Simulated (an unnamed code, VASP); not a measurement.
# MgGa3As3S: VASP beside the unnamed code

Aim: how closely do two programs agree when they are given the same cell, functional and k mesh? The cell is generated by rule, not measured, and may not be a known phase. The cell is taken from a series of runs on this material, whose earlier steps may have relaxed, scaled, displaced or heated it; both programs get it as it stands.

Main program and level: unnamed code; plane waves, with VASP 6.6.1 beside it; LDA.

The structure was built from a prototype and need not be the compound's stable phase.

## (1) Set-up

It takes space group Pmm2 (No. 25, orthorhombic). Conventional cell: a = 3.963 Å, b = 4.001 Å, c = 11.221 Å, α = 90.00°, β = 90.00°, γ = 90.00°. Nearest to As lie 4 Ga at 2.40 to 2.45 Å. Nearest to As lie 4 Ga at 2.41 to 2.46 Å. Nearest to As lie 2 Ga at 2.40 Å and 2 Mg at 2.50 Å. Nearest to Ga lie 2 S at 2.39 Å and 2 As at 2.40 Å. Nearest to Ga lie 4 As at 2.41 to 2.45 Å. Ga has 4 As at 2.40 to 2.46 Å nearest. Farther neighbours and most contacts between anions are not listed.

## (2) the unnamed code: relaxation of cell and atoms, LDA

The unnamed code runs on its default PAW (the set named soft_2) files.

The relaxed volume is the usual yardstick between codes: in a stiff, nearly cubic crystal its relative difference is about their pressure difference at one cell divided by the bulk modulus.

input.yaml

```yaml
crystal:
  lattice:
    - [2.8026047781, 2.8026047781, 0.0]
    - [-2.8289494402, 2.8289494402, 0.0]
    - [0.0, 0.0, 11.2210566943]
  atoms:
    - { symbol: As, position: [0.5, 0.0, 0.1226020449] }
    - { symbol: As, position: [1.0, 0.5, 0.3708409228] }
    - { symbol: As, position: [0.5, 0.0, 0.6182461214] }
    - { symbol: Ga, position: [0.0, 0.0, 0.0023990038] }
    - { symbol: Ga, position: [0.5, 0.5, 0.2491169269] }
    - { symbol: Ga, position: [0.0, 0.0, 0.4983718772] }
    - { symbol: Mg, position: [0.5, 0.5, 0.7520258412] }
    - { symbol: S, position: [1.0, 0.5, 0.8863972617] }
kpoints:
  mp_grid: { grid: [10, 10, 4] }
hamiltonian:
  xc: lda
scf:
  occupations: { method: gaussian, width: 0.1 }
output:
  forces: true
  stress: true
  eigenvalues: true
  write_density: true
  write_potential: true
  elf: true
  volumetric_format: npy
relax:
  adjacent_minimum: "off"
  f_tol: 0.005
  max_steps: 80
  cell: { stress_tol: 0.05 }
```

Started as:

```sh
dft run input.yaml --threads 4 --pin off --max-ram 14336MiB --backend cpu --events-out ev --progress --plain --runs-dir out
```

Numbers of over 12 decimals in the logs are rounded to 6 here.

Log:

```text
Engine: dft, aarch64-unknown-linux-gnu
Pseudopotentials: kind: paw
Pseudopotential: As, paw, valence charge 15, recommended cutoff 420 eV (normal), As.paw
Pseudopotential: Ga, paw, valence charge 13, recommended cutoff 420 eV (normal), Ga.paw
Pseudopotential: Mg, paw, valence charge 10, recommended cutoff 420 eV (normal), Mg.paw
Pseudopotential: S, paw, valence charge 6, recommended cutoff 420 eV (normal), S.paw
Functional definition: SPW92
  exchange = slater_x
  correlation = pw_c
Crystal: 8 atoms, lattice volume = 177.931 Å³
Basis set: ecut = 420 eV, 3469 PW (Γ)
Bands: 60, of which v1, the nominal top of the filled ones, is band 50 counted from 1 (49 counted from 0)
Symmetry: 4 space group operations
Space group: Pmm2 (ITA 25), of the structure as read, at distance tolerance 5.6e-5 Å
k-points: 108 of 400 (time reversal used)
Non-local potential: As, projectors of the file, l = 0: 2, l = 1: 2, l = 2: 3, l = 3: 1
Non-local potential: Ga, projectors of the file, l = 0: 2, l = 1: 2, l = 2: 3, l = 3: 1
Non-local potential: Mg, projectors of the file, l = 0: 3, l = 1: 2, l = 2: 1
Non-local potential: S, projectors of the file, l = 0: 2, l = 1: 2, l = 2: 2
PAW form: soft (Blöchl's): semilocal exchange-correlation on the pseudo side does not see the compensation charge
PAW frozen core: As, regenerated for the run's functional, and the local potential with it (the file was generated under x = pbe(κ = 0.804, μ = 0.219515), c = pbe(β = 0.066725))
PAW frozen core: Ga, regenerated for the run's functional, and the local potential with it (the file was generated under x = pbe(κ = 0.804, μ = 0.219515), c = pbe(β = 0.066725))
PAW frozen core: Mg, regenerated for the run's functional, and the local potential with it (the file was generated under x = pbe(κ = 0.804, μ = 0.219515), c = pbe(β = 0.066725))
PAW frozen core: S, regenerated for the run's functional, and the local potential with it (the file was generated under x = pbe(κ = 0.804, μ = 0.219515), c = pbe(β = 0.066725))
PAW one-centre angular grid: As, 590 points (default); XC on 64 Gauss nodes
PAW one-centre angular grid: Ga, 590 points (default); XC on 64 Gauss nodes
PAW one-centre angular grid: Mg, 110 points (default); XC on 64 Gauss nodes
PAW one-centre angular grid: S, 110 points (default); XC on 64 Gauss nodes
Initial density: superposition of atomic densities (neutral atoms: chi_scale 0, normalization atom), corrected by the library's trained network
Initial wavefunctions: pseudopotential atomic-orbital guess
Functional: x = slater, c = lda
SCF iter   1: F=—  HF=-28216.860362 eV  |F-HF|=—  |Δ(HF+E_count)|=         —  Δρ=5.76e-3  dr2=6.78e-2  ethr=1.77e-3  ⟨swp⟩=6.2  Hψ=22224  notcnv=0  defer=16
preconditioner: auto → LDOS  [insulator: Δε(μ)=0.133 eV  Ē_g=13.809 eV  σ=0.100 eV  W_gap=0.65  n_scr=48 (ndim 8)  ℏωp=21.9 eV  f_vac=0.063  D(μ)=0.47/eV (n_scr^D=2)  ε∞_Penn≈3.5  β→1.0]
SCF iter   2: F=—  HF=-28216.876693 eV  |F-HF|=—  |Δ(HF+E_count)|=   1.63e-2  Δρ=3.97e-3  dr2=2.08e-1  ethr=6.78e-5  ⟨swp⟩=2.4  Hψ=13619  notcnv=0  defer=392
SCF iter   3: F=—  HF=-28216.844810 eV  |F-HF|=—  |Δ(HF+E_count)|=   3.19e-2  Δρ=1.06e-3  dr2=1.65e-2  ethr=6.78e-5  ⟨swp⟩=3.2  Hψ=11840  notcnv=0  defer=392
SCF iter   4: F=—  HF=-28216.842202 eV  |F-HF|=—  |Δ(HF+E_count)|=   2.61e-3  Δρ=3.60e-4  dr2=6.05e-4  ethr=1.65e-5  ⟨swp⟩=2.0  Hψ=7797  notcnv=0  defer=30
SCF iter   5: F=—  HF=-28216.842027 eV  |F-HF|=—  |Δ(HF+E_count)|=   1.75e-4  Δρ=9.50e-5  dr2=8.27e-5  ethr=6.05e-7  ⟨swp⟩=2.0  Hψ=10594  notcnv=0  defer=30
SCF iter   6: F=—  HF=-28216.842013 eV  |F-HF|=—  |Δ(HF+E_count)|=   1.47e-5  Δρ=2.99e-5  dr2=3.63e-6  ethr=8.27e-8  ⟨swp⟩=2.0  Hψ=10970  notcnv=0  defer=30
SCF iter   7: F=—  HF=-28216.842012 eV  |F-HF|=—  |Δ(HF+E_count)|=   3.50e-7  Δρ=1.24e-5  dr2=5.88e-7  ethr=3.63e-9  ⟨swp⟩=2.0  Hψ=11339  notcnv=0  defer=30
SCF iter   8: F=-28216.842012 eV  HF=-28216.842012 eV  |F-HF|=2.40e-8  |Δ(HF+E_count)|=   6.74e-8  Δρ=3.86e-6  dr2=3.02e-8  ethr=1.00e-10  ⟨swp⟩=14.1  Hψ=51414  notcnv=0
SCF 1 converged in 8 iterations: F = -28216.842012 eV  dr2 = 3.02e-8
  greatest PAW one-centre occupation: 1.000 electrons in one spin orbital (limit 2), on the Mg atom at site 6 (counted from 0), in its partial waves of l = 1
relax step   1: F+E_penalty+E_count = -28216.84201210 eV  Δ(F+E_penalty+E_count) = +0.000e0 eV  max|allowed force component| = 8.380e-2 eV/Å  Δτ_max = 0.0000 Å  P = -0.014 GPa  Ω = 177.931 Å³  (8 SCF iters, dr2 threshold 1.00e-7 eV, accepted)
[...]
relax step   3: F+E_penalty+E_count = -28216.84284484 eV  Δ(F+E_penalty+E_count) = -6.595e-5 eV  max|allowed force component| = 5.376e-3 eV/Å  Δτ_max = 0.0040 Å  P = -0.007 GPa  Ω = 177.968 Å³  energy of the carried Pulay correction = -5.871e-6 eV  (6 SCF iters, dr2 threshold 3.98e-8 eV, accepted)
[...]
relax step   4: F+E_penalty+E_count = -28216.84285666 eV  Δ(F+E_penalty+E_count) = -1.182e-5 eV  max|allowed force component| = 6.883e-4 eV/Å  Δτ_max = 0.0010 Å  P = -0.001 GPa  Ω = 177.944 Å³  energy of the carried Pulay correction = -2.133e-6 eV  (6 SCF iters, dr2 threshold 1.81e-9 eV, accepted)
[...]
relax step   5: F+E_penalty+E_count = -28216.84286265 eV  Δ(F+E_penalty+E_count) = -5.986e-6 eV  max|allowed force component| = 6.867e-4 eV/Å  Δτ_max = 0.0000 Å  P = -0.001 GPa  Ω = 177.944 Å³  stress off target by 2.57e-3 GPa  SCF on the basis re-selected at this cell (its energy is not comparable with the rows above)  (5 SCF iters)
basis re-selected at this cell: Δ(F+E_penalty+E_count) = -5.986e-6 eV, ΔP = +0.000 GPa vs the last step (what re-selecting the basis moved, of the pressure what is left beyond the Pulay correction that the steps carried, after the strain that the cell walked since its last selection, with what the two solves' SCF thresholds leave and, on support functions, any second-order correction that the steps lacked; it is no m [...]
SCF converged after 5 iterations
Free energy (F): -28216.842863 eV
Harris-Foulkes:  -28216.842863 eV  (|F-HF|=5.09e-11)
Internal energy: -28216.838757 eV  (E = F + TS)
E sigma→0 (E₀):  -28216.840810 eV
Entropy (-TS):   -0.004105 eV (-0.513 meV/atom)
Fermi energy:    7.713302 eV
--- Per-component energies (eV) ---
  E_band       = -1347.545715
  E_kinetic    = 846.478708
  E_local      = -14744.034469  (includes V_loc(G=0)·N_el)
  E_nonlocal   = -589.362054
  E_hartree    = 7138.813290
  E_xc         = -570.073850
  E_vxc        = -541.974830  (∫ρ·V_xc dr)
  E_paw        = -11840.403126  (= ΣΔE_a)
  E_vpaw       = -596.279335  (= ΣTr[D̂ρ^β])
  E_aug_tail   = -0.000323  (compensation charges beyond the density's cutoff)
  E_ewald      = -8469.971741
  E_core_change = 11.714807  (= ΣΔE_core)
  E_smearing   = -0.004105  (= −TS)
  E_closure    = 0.000000  (closes the sum)
  Σ components = -28216.842863   (vs F -28216.842863, Δ=0.00e0)
--- Forces (eV/Å), atoms counted from 1 ---
  atom   1  As     0.00000000     0.00000000     0.00050698
  atom   2  As     0.00000000    -0.00000000     0.00030212
  atom   3  As     0.00000000    -0.00000000    -0.00022387
  atom   4  Ga    -0.00000000     0.00000000    -0.00068703
  atom   5  Ga    -0.00000000     0.00000000    -0.00029162
  atom   6  Ga    -0.00000000    -0.00000000    -0.00025616
  atom   7  Mg    -0.00000000    -0.00000000     0.00012183
  atom   8  S      0.00000000     0.00000000     0.00052474
  max |Σ_I F_I| component: 3.01e-6 eV/Å
--- Stress (GPa, compression-positive) ---
       -0.000801       0.001768       0.000000
        0.001768      -0.000801       0.000000
        0.000000       0.000000      -0.000819
  P = ⅓ Tr σ = -0.0008 GPa (-0.008 kbar)
--- Band table (eV; the first three rows and the last of 108) ---
  k-point 0: bands = [... 46 lower, 6.0347, 6.7055, 7.0205, 7.4945, 7.6426, 8.5455, 8.7667, 9.5120, ... 6 higher]
  k-point 1: bands = [... 46 lower, 6.0968, 6.0974, 6.9563, 7.5739, 7.9798, 8.5914, 8.8136, 9.4722, ... 6 higher]
  k-point 2: bands = [... 46 lower, 6.0126, 6.1610, 6.8836, 7.5024, 8.2680, 8.5801, 9.0079, 9.5092, ... 6 higher]
  k-point 107: bands = [... 46 lower, 4.3340, 4.4427, 5.1174, 5.2102, 9.4065, 9.4579, 9.5058, 9.9014, ... 6 higher]
--- Relaxed structure (4 steps of the walk, 4 accepted, 1 SCFs on fresh bases) ---
  F+E_penalty+E_count = -28216.84286265 eV   max|allowed force component| = 6.867e-4 eV/Å   (the final SCF, on the basis selected at the relaxed cell)
  cell:  # Å, volume = 177.9441 Å³
    - [2.798197, 2.798197, 0.0]
    - [-2.825881, 2.825881, 0]
    - [0, 0, 11.251787]
  atoms:
    - { symbol: As, position: [0.5, 0, 0.122947] }
    - { symbol: As, position: [1.0, 0.500000, 0.370988] }
    - { symbol: As, position: [0.5, 0, 0.618076] }
    - { symbol: Ga, position: [0, 0, 0.00285608] }
    - { symbol: Ga, position: [0.500000, 0.5, 0.249335] }
    - { symbol: Ga, position: [0, 0, 0.498359] }
    - { symbol: Mg, position: [0.500000, 0.5, 0.750900] }
    - { symbol: S, position: [1.0, 0.500000, 0.886540] }
```

The job ended after 2.4 min (4 threads of Arm Neoverse V2, shared host; peak memory 1.1 GiB).

Reading the cycles: dr2 is the Hartree energy of the density residual (eV), the measure of convergence; HF is the Harris–Foulkes estimate of the energy, which meets the free energy F at convergence.

[end of part 1 of 2]

[Lines on the potential files, build, host, timing and source positions are cut from VASP's logs without a mark.]

[Logs are printed without paths, hosts, clocks, repeated set-up lines and the standing remarks that a program may print on its own settings, such as how far it seeks lower states.]

[Hosts, paths, dates, database ids (printed as entryN), source tags and the programs' standing remarks are cut or masked in the printed files.]

[VASP runs that did not converge can be left out without a line of their own.]
